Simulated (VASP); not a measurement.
# BeS (P1) in VASP: notebook

BeS is run at these levels: PBE; tasks: single point, relaxation of cell and atoms.

Everything below comes from runs of VASP 6.6.1. Logs are shortened: lines on timing, memory, paths and dates and some standing lists are left out, and cuts for length are marked.

## 1. The cell of the first run

The typed cell holds 6 atoms: a = 3.332 Å, b = 3.332 Å, c = 5.332 Å, α = 90.00°, β = 90.00°, γ = 90.00°.

## 2. Single point, PBE

INCAR

```
PREC = Accurate
ENCUT = 520
EDIFF = 1E-6
ISMEAR = 0
SIGMA = 0.1
LREAL = False
LASPH = True
NELM = 60
ALGO = Normal
ISIF = 2
LWAVE = False
LCHARG = False
GGA = PE
NBANDS = 21
```

KPOINTS

```
regular mesh
0
Gamma
  6 6 4
```

POSCAR

```
BeS
1.0
    3.3319873600      0.0000000000      0.0000000000
    0.0000000000      3.3319873600      0.0000000000
    0.0000000000      0.0000000000      5.3317549800
Be S
3 3
Direct
    0.0000000000      0.0000000000      0.7500000000
    0.3433176900      0.7631836700      0.5000000000
    0.7631836700      0.6566823100      0.0000000000
    0.0000000000      0.0000000000      0.2500000000
    0.6566823100      0.2368163300      0.5000000000
    0.2368163300      0.3433176900      0.0000000000
```

Potentials or basis: VASP PAW PBE potentials, release 64 (Be, S).

Launch:

```
$ cat potpaw_PBE.64/Be/POTCAR potpaw_PBE.64/S/POTCAR > POTCAR
$ mpirun -np 1 vasp_std > vasp.out
```

OUTCAR:

```text
PREC = Accurate
   ENCUT = 520
   EDIFF = 1E-6
   ISMEAR = 0
   LREAL = False
   LASPH = True
   NELM = 60
   ISIF = 2
   GGA = PE

 ion  position               nearest neighbor table
   1  0.000  0.000  0.750-   2 1.93   3 1.93   5 1.93   6 1.93
   2  0.343  0.763  0.500-   5 1.89   4 1.93   1 1.93   5 2.04
   3  0.763  0.657  0.000-   6 1.89   4 1.93   1 1.93   6 2.04
   4  0.000  0.000  0.250-   2 1.93   3 1.93   5 1.93   6 1.93   5 2.68   6 2.68
   5  0.657  0.237  0.500-   2 1.89   1 1.93   4 1.93   2 2.04   4 2.68
   6  0.237  0.343  0.000-   3 1.89   1 1.93   4 1.93   3 2.04   4 2.68

  LATTYP: Found a simple tetragonal cell.
 ALAT       =     3.3319873600
 C/A-ratio  =     1.6001726309

  Lattice vectors:

 A1 = (   3.3319873600,   0.0000000000,   0.0000000000)
 A2 = (   0.0000000000,   3.3319873600,   0.0000000000)
 A3 = (   0.0000000000,   0.0000000000,   5.3317549800)

Analysis of symmetry for initial positions (statically):
=====================================================================
 Subroutine PRICEL returns:
 Original cell was already a primitive cell.

 Routine SETGRP: Setting up the symmetry group for a
 simple tetragonal supercell.

 Subroutine GETGRP returns: Found  1 space group operations
 (whereof  1 operations were pure point group operations)
 out of a pool of 16 trial point group operations.

The static configuration has the point symmetry C_1 .

Analysis of symmetry for dynamics (positions and initial velocities):
=====================================================================
 Subroutine PRICEL returns:
 Original cell was already a primitive cell.

 Routine SETGRP: Setting up the symmetry group for a
 simple tetragonal supercell.

 Subroutine GETGRP returns: Found  1 space group operations
 (whereof  1 operations were pure point group operations)
 out of a pool of 16 trial point group operations.

The dynamic configuration has the point symmetry C_1 .

 Subroutine INISYM returns: Found  1 space group operations
 (whereof  1 operations are pure point group operations),
 and found     1 'primitive' translations

----------------------------------------------------------------------------------------

                                     Primitive cell

  volume of cell :      59.1939

  direct lattice vectors                    reciprocal lattice vectors
     3.331987360  0.000000000  0.000000000     0.300121187  0.000000000  0.000000000
     0.000000000  3.331987360  0.000000000     0.000000000  0.300121187  0.000000000
     0.000000000  0.000000000  5.331754980     0.000000000  0.000000000  0.187555505

  length of vectors
     3.331987360  3.331987360  5.331754980     0.300121187  0.300121187  0.187555505

  position of ions in fractional coordinates (direct lattice)
     0.000000000  0.000000000  0.750000000
     0.343317690  0.763183670  0.500000000
     0.763183670  0.656682310  0.000000000
     0.000000000  0.000000000  0.250000000
     0.656682310  0.236816330  0.500000000
     0.236816330  0.343317690  0.000000000

  ion indices of the primitive-cell ions
   primitive index   ion index
                 1           1
                 2           2
                 3           3
                 4           4
                 5           5
                 6           6

----------------------------------------------------------------------------------------

 KPOINTS: regular mesh

Automatic generation of k-mesh.
 Grid dimensions read from file:
 generate k-points for:    6    6    4

 Generating k-lattice:

  Cartesian coordinates                     Fractional coordinates (reciprocal lattice)
     0.050020198  0.000000000  0.000000000     0.166666667  0.000000000  0.000000000
     0.000000000  0.050020198  0.000000000     0.000000000  0.166666667  0.000000000
     0.000000000  0.000000000  0.046888876     0.000000000  0.000000000  0.250000000

  Length of vectors
     0.050020198  0.050020198  0.046888876

  Shift w.r.t. Gamma in fractional coordinates (k-lattice)
     0.000000000  0.000000000  0.000000000

 Subroutine IBZKPT returns following result:
 ===========================================

 Found     76 irreducible k-points:

 Following reciprocal coordinates:
            Coordinates               Weight
  0.000000  0.000000  0.000000      1.000000
  0.166667  0.000000  0.000000      2.000000
  0.000000  0.166667  0.000000      2.000000
  0.333333  0.000000  0.000000      2.000000
  0.000000  0.333333  0.000000      2.000000
  0.500000  0.000000  0.000000      1.000000
[... 16 lines left out ...]
  0.000000  0.166667  0.250000      2.000000
 -0.166667  0.000000  0.250000      2.000000
 [... further k-points ...]
   k-points           NKPTS =     76   k-points in BZ     NKDIM =     76   number of bands    NBANDS=     21
   number of dos      NEDOS =    301   number of ions     NIONS =      6
   total plane-waves  NPLWV =  31360
   dimension x,y,z NGX =    28 NGY =   28 NGZ =   40
   dimension x,y,z NGXF=    56 NGYF=   56 NGZF=   80
   ions per type =               3   3
   NGX,Y,Z   is equivalent  to a cutoff of  13.97, 13.97, 12.47 a.u.
   NGXF,Y,Z  is equivalent  to a cutoff of  27.94, 27.94, 24.94 a.u.
 SYSTEM =  unknown system
   PREC   = accura    normal or accurate (medium, high low for compatibility)
   ISTART =      0    job   : 0-new  1-cont  2-samecut
   ICHARG =      2    charge: 1-file 2-atom 10-const
   ISPIN  =      1    spin polarized calculation?
   LNONCOLLINEAR =      F non collinear calculations
   LSORBIT =      F    spin-orbit coupling
   LASPH  =      T    aspherical Exc in radial PAW
   ENCUT  =  520.0 eV  38.22 Ry    6.18 a.u.   6.20  6.20  9.91*2*pi/ulx,y,z
   NELM   =     60;   NELMIN=  2; NELMDL= -5     # of ELM steps
   EDIFF  = 0.1E-05   stopping-criterion for ELM
   LREAL  =      F    real-space projection
   EDIFFG = 0.1E-04   stopping-criterion for IOM
   NSW    =      0    number of steps for IOM
   IBRION =     -1    ionic relax: 0-MD 1-quasi-New 2-CG
   NFREE  =      0    steps in history (QN), initial steepest desc. (CG)
   ISIF   =      2    stress and relaxation
   ISYM   =      2    0-nonsym 1-usesym 2-fastsym
   POTIM  = 0.5000    time-step for ionic-motion
   TEBEG  =    0.0;   TEEND  =   0.0 temperature during run
   PSTRESS=    0.0 pullay stress
   NELECT =      24.0000    total number of electrons
   NUPDOWN=      -1.0000    fix difference up-down
   EMIN   =  10.00;   EMAX   =-10.00  energy-range for DOS
   EFERMI =   0.00;   METHOD = LEGACY
   ISMEAR =     0;   SIGMA  =   0.10  broadening in eV -4-tet -1-fermi 0-gaus
   EFERMI_NEDOS =   21; number of points for ismear=-14 and -15
   IALGO  =     38    algorithm
   IMIX   =      4    mixing-type and parameters
     AMIX     =   0.40;   BMIX     =  1.00
     AMIX_MAG =   1.60;   BMIX_MAG =  1.00
  volume/ion in A,a.u.               =       9.87        66.58
  Fermi-wavevector in a.u.,A,eV,Ry     =   1.211675  2.289734 19.975492  1.468157
  Thomas-Fermi vector in A             =   2.347183
   LORBIT       =      0    0 simple, 1 ext, 2 COOP (PROOUT), +10 PAW based schemes
   GGA     = PE    functional components
   LHFCALC =     F    Hartree Fock is set to
   AEXX    =    0.0000 exact exchange contribution
   IVDW    =     0    specifies the selected vdW correction
   LEPSILON=     F    determine dielectric tensor
   LRPA    =     F    only Hartree local field effects (RPA)
 non-spin polarized calculation
 Gauss-broadening in eV      SIGMA  =   0.10
  energy-cutoff  :      520.00
  volume of cell :       59.19
 maximum number of plane-waves:      1608
 NGX is ok and might be reduce to    28
   NGX = 13   NGY = 13   NGZ = 19

 number of electron      24.0000000 magnetization

 Free energy of the ion-electron system (eV)
  ---------------------------------------------------
  ext. energy  EPLUGINS =         0.00000000
  ---------------------------------------------------
  free energy    TOTEN  =       -17.76097161 eV

  energy without entropy =      -17.75377021  energy(sigma->0) =      -17.75737091

 E-fermi :  10.9097     XC(G=0): -11.5334

 val. band max:       10.8868886822   @ k =  -0.1667   0.3333   0.0000
 cond. band min:      10.9436504597   @ k =   0.0000   0.3333   0.0000
 fundamental gap:      0.0567617776
 Fermi energy:        10.9096824050

 k-point     1 :       0.0000    0.0000    0.0000
  band No.  band energies     occupation
      1     -10.1961      2.00000
      2      -6.2697      2.00000
      3      -2.8065      2.00000
      4       2.5940      2.00000
      5       3.0684      2.00000
      6       3.2190      2.00000
[... 13 lines left out ...]
     20      17.7930      0.00000
     21      18.2673      0.00000

 k-point     2 :       0.1667    0.0000    0.0000
  band No.  band energies     occupation
      1      -9.9663      2.00000
      2      -6.2549      2.00000
      3      -2.7225      2.00000
      4       1.2210      2.00000
      5       2.4979      2.00000
      6       3.1655      2.00000
[... 13 lines left out ...]
     20      16.5120      0.00000
     21      18.0991      0.00000

 k-point     3 :       0.0000    0.1667    0.0000
  band No.  band energies     occupation
      1      -9.9965      2.00000
      2      -6.1159      2.00000
      3      -2.8929      2.00000
      4       0.9625      2.00000
      5       2.7286      2.00000
      6       3.3837      2.00000
[... 13 lines left out ...]
     20      16.7261      0.00000
     21      18.0445      0.00000

 k-point     4 :       0.3333    0.0000    0.0000
  band No.  band energies     occupation
      1      -9.3754      2.00000
      2      -6.4263      2.00000
      3      -2.5662      2.00000
      4       0.1167      2.00000
      5       1.3553      2.00000
      6       3.3025      2.00000
[... 13 lines left out ...]
     20      16.7184      0.00000
     21      17.8637      0.00000

 k-point     5 :       0.0000    0.3333    0.0000
  band No.  band energies     occupation
      1      -9.5183      2.00000
      2      -5.7772      2.00000
      3      -3.4842      2.00000
      4       0.1371      2.00000
      5       1.6107      2.00000
      6       3.5044      2.00000
[... 13 lines left out ...]
     20      17.2486      0.00000
     21      18.2168      0.00000

 k-point     6 :       0.5000    0.0000    0.0000
  band No.  band energies     occupation
      1      -8.9426      2.00000
      2      -6.7204      2.00000
      3      -2.3941      2.00000
      4      -0.3350      2.00000
      5       1.2106      2.00000
      6       2.3574      2.00000
[... 13 lines left out ...]
     20      16.7746      0.00000
     21      17.8518      0.00000

 k-point     7 :       0.0000    0.5000    0.0000
  band No.  band energies     occupation
      1      -9.2169      2.00000
      2      -5.6019      2.00000
      3      -3.9721      2.00000
      4       0.2762      2.00000
      5       0.9782      2.00000
      6       3.2292      2.00000
[... 13 lines left out ...]
     20      17.4732      0.00000
     21      18.0201      0.00000
[... 291 lines left out ...]
      1      -7.9500      2.00000
      2      -5.8416      2.00000
      3      -3.3057      2.00000
      4      -0.2430      2.00000
      5       0.7401      2.00000
      6       1.3169      2.00000
[... 13 lines left out ...]
     20      19.0980      0.00000
     21      20.2437      0.00000

 k-point    21 :       0.0000    0.0000    0.2500
  band No.  band energies     occupation
      1     -10.1268      2.00000
      2      -6.6544      2.00000
      3      -2.0463      2.00000
      4       2.0348      2.00000
      5       3.1322      2.00000
      6       3.3672      2.00000
[... 13 lines left out ...]
     20      17.5078      0.00000
     21      18.3229      0.00000

 k-point    22 :       0.1667    0.0000    0.2500
  band No.  band energies     occupation
      1      -9.9175      2.00000
      2      -6.4676      2.00000
      3      -2.5554      2.00000
      4       1.6456      2.00000
      5       2.6768      2.00000
      6       3.2472      2.00000
[... 13 lines left out ...]
     20      16.9867      0.00000
     21      18.1628      0.00000

 k-point    23 :       0.0000    0.1667    0.2500
  band No.  band energies     occupation
      1      -9.9267      2.00000
      2      -6.5021      2.00000
      3      -2.2089      2.00000
      4       1.0851      2.00000
      5       2.1508      2.00000
      6       3.4552      2.00000
[... 13 lines left out ...]
     20      17.2393      0.00000
     21      17.9666      0.00000

 k-point    24 :      -0.1667    0.0000    0.2500
  band No.  band energies     occupation
      1      -9.8872      2.00000
      2      -6.6620      2.00000
      3      -1.7409      2.00000
      4       0.7523      2.00000
      5       1.8309      2.00000
      6       3.2842      2.00000
[... 13 lines left out ...]
     20      17.1561      0.00000
     21      17.9009      0.00000

 [... further k-points ...]
[... 5 lines left out ...]
  --------------------------------------------------------------------------------------
  -------------------------------------------------------------------------------------
  Total       18.4711176     19.8862766     26.7755878      0.3350931     -0.7779049     -4.2005027
  in kB      499.9503574    538.2538994    724.7241299      9.0698315    -21.0552421   -113.6933287
  external PRESSURE =     587.6427956 kB  Pullay stress =       0.0000000 kB

 VOLUME and BASIS-vectors are now :
 -----------------------------------------------------------------------------
  energy-cutoff  :      520.00
  volume of cell :       59.19
      direct lattice vectors                 reciprocal lattice vectors
     3.331987360  0.000000000  0.000000000     0.300121187  0.000000000  0.000000000
     0.000000000  3.331987360  0.000000000     0.000000000  0.300121187  0.000000000
     0.000000000  0.000000000  5.331754980     0.000000000  0.000000000  0.187555505

 POSITION                                       TOTAL-FORCE (eV/Angst)
 -----------------------------------------------------------------------------------
      0.00000      0.00000      3.99882         0.288584      0.116302     -0.105678
      1.14393      2.54292      2.66588         0.932790     -1.681643      0.204592
      2.54292      2.18806      0.00000        -1.820767     -0.404169     -0.290020
      0.00000      0.00000      1.33294        -0.047076     -3.698673      0.060991
      2.18806      0.78907      2.66588        -2.592388      2.924105      3.829653
      0.78907      1.14393      0.00000         3.238857      2.744078     -3.699538
 -----------------------------------------------------------------------------------
    total drift:                                0.000056      0.000033     -0.000045

  FREE ENERGIE OF THE ION-ELECTRON SYSTEM (eV)
  ---------------------------------------------------
  free  energy   TOTEN  =       -17.7609716143 eV

  energy  without entropy=      -17.7537702134  energy(sigma->0) =      -17.75737091
```

Wall time 48 s (1 thread of Intel Xeon 6975P-C (Granite Rapids), shared host); peak memory 0.21 GiB.

What came out:

```
Free energy            : -17.7610 eV
Pressure               : 58.8 GPa
Largest force          : 5.631 eV/Å
Band gap on the k mesh : zero (band 12 reaches 11.10 eV, above the bottom of band 13 at 10.72 eV)
```

Forces on the atoms (eV/Å):
```
Be   0.289  0.116 -0.106
Be   0.933 -1.682  0.205
Be  -1.821 -0.404 -0.290
S   -0.047 -3.699  0.061
S   -2.592  2.924  3.830
S    3.239  2.744 -3.700
```

Caveat: forces of over 1 eV/Å act on the atoms, so gaps and moduli don't describe the material at rest.

## 3. Relaxation of cell and atoms, PBE

INCAR

```
PREC = Accurate
ENCUT = 600
EDIFF = 1E-6
ISMEAR = 0
SIGMA = 0.1
LREAL = F
LASPH = T
NELM = 60
ALGO = Normal
ISIF = 3
LWAVE = F
LCHARG = F
GGA = PE
IBRION = 2
NSW = 90
EDIFFG = -0.04
```

KPOINTS

```
Automatic mesh
0
Gamma
  6 6 4
```

POSCAR is that of step 2.

Potentials or basis: VASP PAW PBE potentials, release 64 (Be, S).

Launch:

```
$ cat potpaw_PBE.64/Be/POTCAR potpaw_PBE.64/S/POTCAR > POTCAR
$ mpirun -np 1 vasp_std > vasp.out
```

It took 24 min on 1 thread of Intel Xeon 6975P-C (Granite Rapids), shared host; peak memory 0.24 GiB.

Results (log left out):

```
Free energy                            : -30.0226 eV
Relaxed volume                         : 14.50 Å³/atom
Relaxed cell                           : a = 3.450 Å, b = 3.448 Å, c = 7.705 Å, α = 77.11°, β = 102.89°, γ = 90.05°
Space group after relaxing (to 0.05 Å) : F-43m (No. 216)
Energy gained by relaxing              : 2043.2 meV/atom
Ionic steps                            : 37
Pressure after relaxing                : -0.1 GPa
Largest force after relaxing           : 0.034 eV/Å
Band gap on the k mesh                 : 3.14 eV, indirect (least direct gap 3.63 eV)
```

Forces in eV/Å, atoms in the order of the input:
```
Be   0.018 -0.011 -0.022
Be   0.006  0.005  0.001
Be  -0.011  0.014  0.029
S    0.021 -0.026  0.001
S   -0.013  0.008 -0.025
S   -0.021  0.010  0.016
```

Stress tensor (GPa, compression positive):
```
-0.04  0.07  0.00
 0.07  0.00  0.00
 0.00  0.00 -0.13
```

The path:
| step | energy change (eV) | largest force (eV/Å) | pressure (GPa) | volume (Å³) |
| --- | --- | --- | --- | --- |
| 1 | 0.0000 | 5.6305 | 58.81 | 59.19 |
| 2 | -4.9393 | 1.4643 | -5.68 | 95.78 |
| 3 | -5.0393 | 1.4038 | -0.14 | 86.72 |
| 4 | -5.0504 | 1.4122 | -1.89 | 89.12 |
| 5 | -5.8363 | 1.3410 | -0.20 | 89.23 |
| 6 | -6.9852 | 3.7005 | 14.21 | 88.10 |
| 7 | -7.0747 | 2.3027 | 8.74 | 88.62 |
| 8 | -7.0934 | 2.8332 | 10.91 | 88.42 |
| 9 | -7.3011 | 2.8713 | 10.63 | 89.31 |
| 10 | -7.8081 | 3.0059 | 9.82 | 91.88 |
| 11 | -8.3816 | 3.5644 | 7.97 | 96.58 |
| 12 | -8.0383 | 3.9998 | 1.68 | 104.15 |
| 13 | -8.5034 | 3.9119 | 6.32 | 99.14 |
| 14 | -9.2747 | 2.9725 | -0.39 | 102.61 |
| 15 | -9.5791 | 2.3287 | -4.98 | 105.90 |
| 16 | -9.6136 | 2.1235 | -6.39 | 107.19 |
| 17 | -9.9513 | 1.8325 | -5.68 | 104.63 |
| 18 | -10.7080 | 1.9591 | -2.19 | 97.11 |
| 19 | -10.2997 | 5.7302 | 14.25 | 82.82 |
| 20 | -10.9058 | 2.1535 | 1.50 | 92.34 |
| 21 | -10.9205 | 2.2288 | 3.17 | 90.62 |
| 22 | -11.2890 | 1.8695 | 2.38 | 89.51 |
| 23 | -11.5917 | 1.7072 | 2.61 | 87.09 |
| 24 | -11.5986 | 1.3937 | 2.37 | 87.46 |
| 25 | -11.8087 | 1.0024 | -0.13 | 88.82 |
| 26 | -11.9375 | 0.8486 | -3.11 | 91.04 |
| 27 | -12.0680 | 0.7218 | -1.59 | 88.97 |
| 28 | -12.1470 | 0.7155 | 1.47 | 85.72 |
| 29 | -12.2003 | 0.5432 | 0.95 | 86.04 |
| 30 | -12.2004 | 0.5535 | 0.95 | 86.05 |
| 31 | -12.2319 | 0.2968 | -0.24 | 87.13 |
| 32 | -12.2369 | 0.2487 | -0.89 | 87.77 |
| 33 | -12.2488 | 0.1591 | -0.12 | 87.04 |
| 34 | -12.2517 | 0.1669 | 0.50 | 86.48 |
| 35 | -12.2572 | 0.1006 | 0.09 | 86.84 |
| 36 | -12.2578 | 0.1199 | -0.10 | 87.02 |
| 37 | -12.2594 | 0.0344 | -0.06 | 86.98 |

Final structure:
```cif
data_structure
_symmetry_space_group_name_H-M 'P 1'
_symmetry_Int_Tables_number 1
_cell_length_a 3.4495
_cell_length_b 3.4484
_cell_length_c 7.7049
_cell_angle_alpha 77.110
_cell_angle_beta 102.888
_cell_angle_gamma 90.045
_cell_volume 86.98
loop_
_atom_site_label
_atom_site_type_symbol
_atom_site_fract_x
_atom_site_fract_y
_atom_site_fract_z
_atom_site_occupancy
Be1 Be 0.12418 0.12523 0.75026 1
Be2 Be 0.45712 0.79130 0.41672 1
Be3 Be 0.79320 0.45813 0.08292 1
S1 S 0.87403 0.87563 0.24983 1
S2 S 0.54151 0.20799 0.58374 1
S3 S 0.20996 0.54171 0.91654 1
```

Levels at points of the mesh, in eV from the valence-band top:
```csv
k point,band 10,band 11,band 12,band 13,band 14,band 15
"(0.00, 0.00, 0.00)",-0.02,-0.01,0.00,3.85,3.86,5.62
"(0.50, 0.00, 0.00)",-1.07,-1.03,-1.02,5.41,5.89,5.91
"(0.00, 0.50, 0.00)",-1.08,-1.03,-1.02,5.41,5.89,5.90
"(0.50, 0.50, 0.00)",-3.12,-2.60,-2.58,3.14,4.92,5.15
"(0.00, 0.00, 0.50)",-0.92,-0.92,-0.91,3.14,4.92,4.99
"(0.50, 0.00, 0.50)",-1.07,-1.02,-1.01,5.42,5.89,5.90
"(0.00, 0.50, 0.50)",-1.08,-1.02,-1.01,5.42,5.89,5.90
"(0.50, 0.50, 0.50)",-3.13,-2.59,-2.59,3.14,4.93,5.14
```

Caveat: the volume moved by over 15 % at a fixed basis, so the end points are rough. Expect the measured gap to be larger: semilocal functionals such as PBE lack the derivative discontinuity.
